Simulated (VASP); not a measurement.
All values below come from PBE0 hybrid, VASP's PBE PAW potentials (set 64) (plane waves; VASP).

The input files of a VASP run:

POSCAR:
```
CdI2
1
    4.1833600000     0.0000000000     0.0000000000
   -2.0916800000     3.6228960000     0.0000000000
    0.0000000000     0.0000000000    28.4084220000
Cd I
4 8
Direct
  0.0000000000   0.0000000000   0.0000000000
  0.6666670000   0.3333330000   0.7499500000
  0.3333330000   0.6666670000   0.2500500000
  0.0000000000   0.0000000000   0.5000000000
  0.0000000000   0.0000000000   0.3091700000
  0.0000000000   0.0000000000   0.6908300000
  0.6666670000   0.3333330000   0.4411000000
  0.3333330000   0.6666670000   0.5589000000
  0.3333330000   0.6666670000   0.8091300000
  0.6666670000   0.3333330000   0.1908700000
  0.6666670000   0.3333330000   0.9411000000
  0.3333330000   0.6666670000   0.0589000000
```

File KPOINTS:
```
kpoints
0
G
 3 3 1
0 0 0
```

INCAR:
```
# general
SYSTEM  =CdI2
PREC    =Accurate
ENCUT   =300
LREAL   =F   # projection in real space or not
LASPH   =T
ISYM    =3

# electronic loop
EDIFF   =1E-6   # SCF stop (eV)
NELM    =100
ALGO    =Normal
LMAXMIX =4

# smearing
ISMEAR  =0
SIGMA   =0.01   # width (eV)

# functional
GGA     =PE
LHFCALC =T
AEXX    =0.25
HFRCUT  =-1
PRECFOCK=Fast

# ions
ISIF    =2   # forces and stress, cell fixed

# output
LWAVE   =F
LCHARG  =F
```

POTCAR, in this order: Cd I (PBE.64 set). Program: vasp_std.

The resulting files:

OSZICAR:
```
       N       E                     dE             d eps       ncg     rms          rms(c)
DAV:   1    -0.130481160293E+05   -0.13048E+05   -0.34888E+04   388   0.931E+02
DAV:   2    -0.136061298521E+05   -0.55801E+03   -0.54333E+03   482   0.253E+02
DAV:   3    -0.136456318008E+05   -0.39502E+02   -0.39386E+02   424   0.652E+01
DAV:   4    -0.136466195852E+05   -0.98778E+00   -0.98715E+00   426   0.113E+01
DAV:   5    -0.313915525063E+02    0.13615E+05   -0.57214E+01   378   0.397E+01    0.215E+01
DAV:   6    -0.308717307159E+02    0.51982E+00   -0.44079E+00   392   0.858E+00    0.155E+01
DAV:   7    -0.307880011680E+02    0.83730E-01   -0.11252E+00   426   0.353E+00    0.107E+01
DAV:   8    -0.307965563037E+02   -0.85551E-02   -0.14829E-01   396   0.129E+00    0.680E+00
DAV:   9    -0.307844133215E+02    0.12143E-01   -0.10180E-02   390   0.468E-01    0.393E+00
DAV:  10    -0.307783216366E+02    0.60917E-02   -0.58026E-03   390   0.281E-01    0.219E+00
DAV:  11    -0.307767201425E+02    0.16015E-02   -0.25741E-03   406   0.162E-01    0.120E+00
DAV:  12    -0.307763016330E+02    0.41851E-03   -0.56662E-04   414   0.823E-02    0.679E-01
DAV:  13    -0.307761685718E+02    0.13306E-03   -0.12683E-04   406   0.484E-02    0.393E-01
DAV:  14    -0.307761309340E+02    0.37638E-04   -0.39641E-05   406   0.303E-02    0.229E-01
DAV:  15    -0.307761230168E+02    0.79172E-05   -0.13649E-05   398   0.184E-02    0.133E-01
DAV:  16    -0.307761226033E+02    0.41351E-06   -0.46420E-06   342   0.111E-02
   1 F= -.30776123E+02 E0= -.30776123E+02  d E =-.844226E-28
```

### OUTCAR
```
------------------------ aborting loop because EDIFF is reached ----------------------------------------
  FORCE on cell =-STRESS in cart. coord.  units (eV):
  Direction    XX          YY          ZZ          XY          YZ          ZX
  --------------------------------------------------------------------------------------
  Total        5.1094915      5.1094914      6.1453678      0.0000000      0.0000000      0.0000000
  in kB       19.0134114     19.0134111     22.8681086      0.0000000      0.0000000      0.0000000
  external PRESSURE =      20.2983104 kB  Pullay stress =       0.0000000 kB
  volume of cell :      430.55
      direct lattice vectors                 reciprocal lattice vectors
     4.183360000  0.000000000  0.000000000     0.239042301  0.138011138  0.000000000
    -2.091680000  3.622896000  0.000000000     0.000000000  0.276022276  0.000000000
     0.000000000  0.000000000 28.408422000     0.000000000  0.000000000  0.035200829
  FREE ENERGIE OF THE ION-ELECTRON SYSTEM (eV)
  ---------------------------------------------------
  free  energy   TOTEN  =       -30.7761226033 eV

  energy  without entropy=      -30.7761226033  energy(sigma->0) =      -30.77612260

  exchange ACFDT corr.  =         0.00000000  see jH, gK, PRB 81, 115126
```
(Selected blocks of OUTCAR.)

At this cut-off the stress carries a Pulay error, which pulls relaxed volumes low.

The structure comes from a computed database's CdI2 entry; how it stands against other phases isn't given here. The cell was not relaxed at this level. The k-mesh is coarse (spacing up to 0.58 per Å, 2π included), so the numbers may not be converged in it.
